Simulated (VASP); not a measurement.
Here is the system:

```xyz
2
Lattice="0.0000 2.2217 2.2217 2.2217 0.0000 2.2217 2.2217 2.2217 0.0000" Properties=species:S:1:pos:R:3 pbc="T T T"
Ta     0.0000     0.0000     0.0000
C      2.2217     2.2217     2.2217
```

All values below come from PBEsol GGA, VASP's PBE PAW potentials (set 64) (plane waves; VASP). Run with 600 eV cut-off, 14×14×14 Γ-centred mesh, first-order Methfessel-Paxton smearing of 0.10 eV, potentials Ta_pv C.

Stress in GPa, positive for a compressed cell; the cube axes lie along x, y and z, and the ions stay on their sites.

```
strain                                      σxx    σyy    σzz
----------------------------------------  -----  -----  -----
none                                      -0.08  -0.08  -0.08
εxx = +0.5 %, εyy = +0.5 %, εzz = +0.5 %  -5.08  -5.08  -5.08
εxx = -2.0 %, εzz = -2.0 %                20.06   6.12  20.06
```

**Question.** Fit C11 and C12 to these rows, and predict the stress for εxx = -4.0 %.

**Answer.** Least squares on Δσ_i = −C11 ε_i − C12 (ε_j + ε_k) over all components shown gives C11 = 845 GPa and C12 = 148 GPa, and so σxx, σyy, σzz = 33.73, 5.85, 5.85 GPa. These constants are effective values, set mostly by the 2.0 % compression, where the crystal is stiffer than at small strain; they aren't its small-strain elastic constants. The run gave 38.50, 5.62, 5.62 GPa; the difference holds the non-linear terms and numerical noise.

Left out are shears, moved atoms, failed runs and, from the fit, strains over 2.5 %.

The compound is TaC in the rock salt structure. The electron count is odd and the run is not spin-polarised, which forces a metal.
